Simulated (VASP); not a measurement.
Computed with PBE GGA, VASP's PBE PAW potentials (set 64) (plane waves; VASP).

The input files of a VASP run:

### POSCAR
```
AuAl2
1
    0.0000000000     3.1187551737     3.0279176444
    3.1187551737     0.0000000000     3.0279176444
    3.1187551737     3.1187551737     0.0000000000
Al Au
2 1
Direct
  0.2500000000   0.2500000000   0.2500000000
  0.7500000000   0.7500000000   0.7500000000
  0.0000000000   0.0000000000   0.0000000000
```

INCAR:
```
# general
SYSTEM   =  AuAl2
PREC     =  Accurate
ENCUT    =  480   # plane-wave cut-off (eV)
LREAL    =  .FALSE.
LASPH    =  .TRUE.   # aspherical one-centre terms

# electronic loop
EDIFF    =  1E-7
NELM     =  100   # most electronic steps
ALGO     =  Normal
LMAXMIX  =  6   # l cut-off of mixed one-centre charges

# smearing
ISMEAR   =  1   # Methfessel-Paxton
SIGMA    =  0.1   # width (eV)

# functional
GGA      =  PE

# ions
ISIF     =  2

# output
LWAVE    =  .FALSE.
LCHARG   =  .FALSE.
```

**KPOINTS**
```
Automatic mesh
0
Gamma
8 8 8
0 0 0
```

POTCAR, in this order: Al Au (PBE.64 set). Program: vasp_std.

What VASP printed:

File OUTCAR:
```
 ion  position               nearest neighbor table
   1  0.250  0.250  0.250-   3 2.67   3 2.67   3 2.67   3 2.67   2 3.03   2 3.03   2 3.12   2 3.12
                             2 3.12   2 3.12
   2  0.750  0.750  0.750-   3 2.67   3 2.67   3 2.67   3 2.67   1 3.03   1 3.03   1 3.12   1 3.12
                             1 3.12   1 3.12
   3  0.000  0.000  0.000-   2 2.67   2 2.67   2 2.67   1 2.67   1 2.67   1 2.67   2 2.67   1 2.67
  LATTYP: Found a body centered tetragonal cell.
 ALAT       =     4.4105858644
 C/A-ratio  =     1.3730228761
 Subroutine PRICEL returns:
 Original cell was already a primitive cell.
 Subroutine GETGRP returns: Found 16 space group operations
The static configuration has the point symmetry D_4h.
The dynamic configuration has the point symmetry D_4h.
 Subroutine INISYM returns: Found 16 space group operations
 Subroutine IBZKPT returns following result:
 Found     59 irreducible k-points:

 Following reciprocal coordinates:
            Coordinates               Weight
  0.000000  0.000000  0.000000      1.000000
  0.125000  0.000000  0.000000      8.000000
  0.250000  0.000000  0.000000      8.000000
  0.375000  0.000000  0.000000      8.000000
  0.500000  0.000000  0.000000      4.000000
  0.125000  0.125000  0.000000      2.000000
  0.250000  0.125000  0.000000      8.000000
  0.375000  0.125000  0.000000      8.000000
  0.500000  0.125000  0.000000      8.000000
 -0.375000  0.125000  0.000000      8.000000
 -0.250000  0.125000  0.000000      8.000000
 -0.125000  0.125000  0.000000      4.000000
  0.250000  0.250000  0.000000      2.000000
  0.375000  0.250000  0.000000      8.000000
  0.500000  0.250000  0.000000      8.000000
 -0.375000  0.250000  0.000000      8.000000
 -0.250000  0.250000  0.000000      4.000000
  0.375000  0.375000  0.000000      2.000000
  0.500000  0.375000  0.000000      8.000000
 -0.375000  0.375000  0.000000      4.000000
  0.500000  0.500000  0.000000      1.000000
  0.125000  0.000000  0.125000      4.000000
  0.250000  0.000000  0.125000     16.000000
  0.375000  0.000000  0.125000     16.000000
  0.500000  0.000000  0.125000     16.000000
 -0.375000  0.000000  0.125000     16.000000
 -0.250000 -0.000000  0.125000     16.000000
 -0.125000  0.000000  0.125000      8.000000
  0.375000  0.250000  0.125000      8.000000
  0.500000  0.250000  0.125000     16.000000
 -0.375000  0.250000  0.125000     16.000000
 -0.250000  0.250000  0.125000     16.000000
 -0.125000  0.250000  0.125000      8.000000
  0.500000  0.375000  0.125000      8.000000
 -0.375000  0.375000  0.125000     16.000000
 -0.250000  0.375000  0.125000      8.000000
 -0.375000  0.500000  0.125000      4.000000
  0.250000  0.000000  0.250000      4.000000
  0.375000  0.000000  0.250000     16.000000
  0.500000  0.000000  0.250000     16.000000
   k-points           NKPTS =     59   k-points in BZ     NKDIM =     59   number of bands    NBANDS=     12
   number of dos      NEDOS =    301   number of ions     NIONS =      3
   total plane-waves  NPLWV =  32768
   dimension x,y,z NGX =    32 NGY =   32 NGZ =   32
   dimension x,y,z NGXF=    64 NGYF=   64 NGZF=   64
   ions per type =               2   1
   PREC   = accura    normal or accurate (medium, high low for compatibility)
   ISTART =      0    job   : 0-new  1-cont  2-samecut
   ICHARG =      2    charge: 1-file 2-atom 10-const
   ISPIN  =      1    spin polarized calculation?
   LNONCOLLINEAR =      F non collinear calculations
   LSORBIT =      F    spin-orbit coupling
   INIWAV =      1    electr: 0-lowe 1-rand  2-diag
   ENCUT  =  480.0 eV  35.28 Ry    5.94 a.u.   7.77  7.77  7.88*2*pi/ulx,y,z
   NELM   =    100;   NELMIN=  2; NELMDL= -5     # of ELM steps
...
```

File OSZICAR:
```
       N       E                     dE             d eps       ncg     rms          rms(c)
DAV:   1     0.573125207088E+02    0.57313E+02   -0.66612E+03  1448   0.109E+03
DAV:   2    -0.110467080537E+02   -0.68359E+02   -0.62986E+02  1652   0.192E+02
DAV:   3    -0.130945704313E+02   -0.20479E+01   -0.20043E+01  1756   0.319E+01
DAV:   4    -0.131135463639E+02   -0.18976E-01   -0.18970E-01  1668   0.363E+00
DAV:   5    -0.131138338652E+02   -0.28750E-03   -0.28748E-03  1804   0.489E-01    0.820E+00
DAV:   6    -0.120676802415E+02    0.10462E+01   -0.61223E+00  1572   0.276E+01    0.410E+00
DAV:   7    -0.119919392540E+02    0.75741E-01   -0.30350E-01  1496   0.658E+00    0.180E+00
DAV:   8    -0.119668038509E+02    0.25135E-01   -0.33038E-02  1628   0.136E+00    0.405E-01
DAV:   9    -0.119655961176E+02    0.12077E-02   -0.44349E-03  1652   0.793E-01    0.192E-01
DAV:  10    -0.119657546556E+02   -0.15854E-03   -0.28356E-04  1536   0.134E-01    0.355E-02
DAV:  11    -0.119657522933E+02    0.23623E-05   -0.10898E-05  1744   0.284E-02    0.141E-02
DAV:  12    -0.119657548119E+02   -0.25186E-05   -0.61468E-06  1532   0.173E-02    0.349E-03
DAV:  13    -0.119657547985E+02    0.13406E-07   -0.22669E-07  1344   0.451E-03
   1 F= -.11965755E+02 E0= -.11965519E+02  d E =-.706306E-03
```

File OUTCAR:
```
------------------------ aborting loop because EDIFF is reached ----------------------------------------
  FORCE on cell =-STRESS in cart. coord.  units (eV):
  Direction    XX          YY          ZZ          XY          YZ          ZX
  --------------------------------------------------------------------------------------
  Total       -2.1111116     -2.1111116     -1.6818829      0.0000000      0.0000000     -0.0000000
  in kB      -57.4229052    -57.4229052    -45.7477488      0.0000000      0.0000000     -0.0000000
  external PRESSURE =     -53.5311864 kB  Pullay stress =       0.0000000 kB
  volume of cell :       58.90
      direct lattice vectors                 reciprocal lattice vectors
     0.000000000  3.118755174  3.027917644    -0.160320375  0.160320375  0.165129987
     3.118755174  0.000000000  3.027917644     0.160320375 -0.160320375  0.165129987
     3.118755174  3.118755174  0.000000000     0.160320375  0.160320375 -0.165129987
 POSITION                                       TOTAL-FORCE (eV/Angst)
 -----------------------------------------------------------------------------------
      1.55938      1.55938      1.51396        -0.000000     -0.000000     -0.000000
      4.67813      4.67813      4.54188         0.000000      0.000000      0.000000
      0.00000      0.00000      0.00000        -0.000000      0.000000      0.000000
 -----------------------------------------------------------------------------------
    total drift:                                0.000000     -0.000000      0.000000
  FREE ENERGIE OF THE ION-ELECTRON SYSTEM (eV)
  ---------------------------------------------------
  free  energy   TOTEN  =       -11.9657547985 eV

  energy  without entropy=      -11.9650484925  energy(sigma->0) =      -11.96551936
```
(Selected blocks of OUTCAR.)

The compound is AuAl2 in the fluorite structure. This cell was strained or had an atom moved on purpose. The electron count is odd and the run is not spin-polarised, which forces a metal.
